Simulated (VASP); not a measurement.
Calculation: PBE GGA, VASP's PBE PAW potentials (set 64) (plane waves; VASP).

VASP ran on this input.

INCAR:
```
SYSTEM = GaSe
PREC = Accurate
ENCUT = 300
EDIFF = 1E-6
NELM = 100
ALGO = Normal
LREAL = .FALSE.
LASPH = .TRUE.
ISMEAR = 0
SIGMA = 0.01
GGA = PE
LMAXMIX = 4
LWAVE = .FALSE.
LCHARG = .FALSE.
ISIF = 2
NBANDS = 42
```

File POSCAR:
```
GaSe
1
    3.8295360000     0.0000000000     0.0000000000
   -1.9147680000     3.3164750000     0.0000000000
    0.0000000000     0.0000000000    16.7751470000
Ga Se
4 4
Direct
  0.3333330000   0.6666670000   0.1761400000
  0.6666670000   0.3333330000   0.8238600000
  0.6666670000   0.3333330000   0.6761400000
  0.3333330000   0.6666670000   0.3238600000
  0.3333330000   0.6666670000   0.6061300000
  0.6666670000   0.3333330000   0.3938700000
  0.6666670000   0.3333330000   0.1061300000
  0.3333330000   0.6666670000   0.8938700000
```

File KPOINTS:
```
Automatic
0
gamma
  6 6 1
```

POTCAR, in this order: Ga_d Se (PBE.64 set). Program: vasp_std.

What VASP printed:

**OSZICAR**
```
       N       E                     dE             d eps       ncg     rms          rms(c)
DAV:   1     0.585564626823E+03    0.58556E+03   -0.26216E+04   614   0.176E+03
DAV:   2     0.724472924304E+02   -0.51312E+03   -0.50656E+03   638   0.471E+02
DAV:   3    -0.248054393508E+02   -0.97253E+02   -0.94701E+02   708   0.154E+02
DAV:   4    -0.305930615780E+02   -0.57876E+01   -0.57547E+01   696   0.407E+01
DAV:   5    -0.308190238742E+02   -0.22596E+00   -0.22510E+00   784   0.715E+00    0.713E+00
DAV:   6    -0.303564513998E+02    0.46257E+00   -0.11075E+00   800   0.138E+01    0.438E+00
DAV:   7    -0.303051407809E+02    0.51311E-01   -0.72699E-01   680   0.392E+00    0.823E-01
DAV:   8    -0.303076409517E+02   -0.25002E-02   -0.93655E-02   720   0.302E+00    0.399E-01
DAV:   9    -0.303095600437E+02   -0.19191E-02   -0.12488E-02   672   0.977E-01    0.149E-01
DAV:  10    -0.303096409837E+02   -0.80940E-04   -0.20136E-03   784   0.301E-01    0.709E-02
DAV:  11    -0.303099092325E+02   -0.26825E-03   -0.60792E-04   664   0.108E-01    0.195E-02
DAV:  12    -0.303099385476E+02   -0.29315E-04   -0.69698E-05   676   0.631E-02    0.209E-02
DAV:  13    -0.303099484748E+02   -0.99271E-05   -0.32137E-05   656   0.242E-02    0.529E-03
DAV:  14    -0.303099469777E+02    0.14970E-05   -0.88872E-06   616   0.152E-02    0.335E-03
DAV:  15    -0.303099471865E+02   -0.20881E-06   -0.90977E-07   390   0.770E-03
   1 F= -.30309947E+02 E0= -.30309947E+02  d E =-.395631E-28
```

OUTCAR:
```
------------------------ aborting loop because EDIFF is reached ----------------------------------------
  FORCE on cell =-STRESS in cart. coord.  units (eV):
  Direction    XX          YY          ZZ          XY          YZ          ZX
  --------------------------------------------------------------------------------------
  Total       -0.4277547     -0.4277546     -0.0885997      0.0000000     -0.0000000     -0.0000000
  in kB       -3.2167416     -3.2167408     -0.6662749      0.0000000     -0.0000000     -0.0000000
  external PRESSURE =      -2.3665858 kB  Pullay stress =       0.0000000 kB
  volume of cell :      213.05
      direct lattice vectors                 reciprocal lattice vectors
     3.829536000  0.000000000  0.000000000     0.261128241  0.150762481  0.000000000
    -1.914768000  3.316475000  0.000000000     0.000000000  0.301524962  0.000000000
     0.000000000  0.000000000 16.775147000     0.000000000  0.000000000  0.059611996
  FREE ENERGIE OF THE ION-ELECTRON SYSTEM (eV)
  ---------------------------------------------------
  free  energy   TOTEN  =       -30.3099471865 eV

  energy  without entropy=      -30.3099471865  energy(sigma->0) =      -30.30994719
```
(Selected blocks of OUTCAR.)

At this cut-off the stress carries a Pulay error, which pulls relaxed volumes low.

The structure comes from a computed database's GaSe entry, a phase known from measurement. The cell was not relaxed at this level. The run is one of a series of settings (NBANDS = 42 against the base run), some of them coarse on purpose.
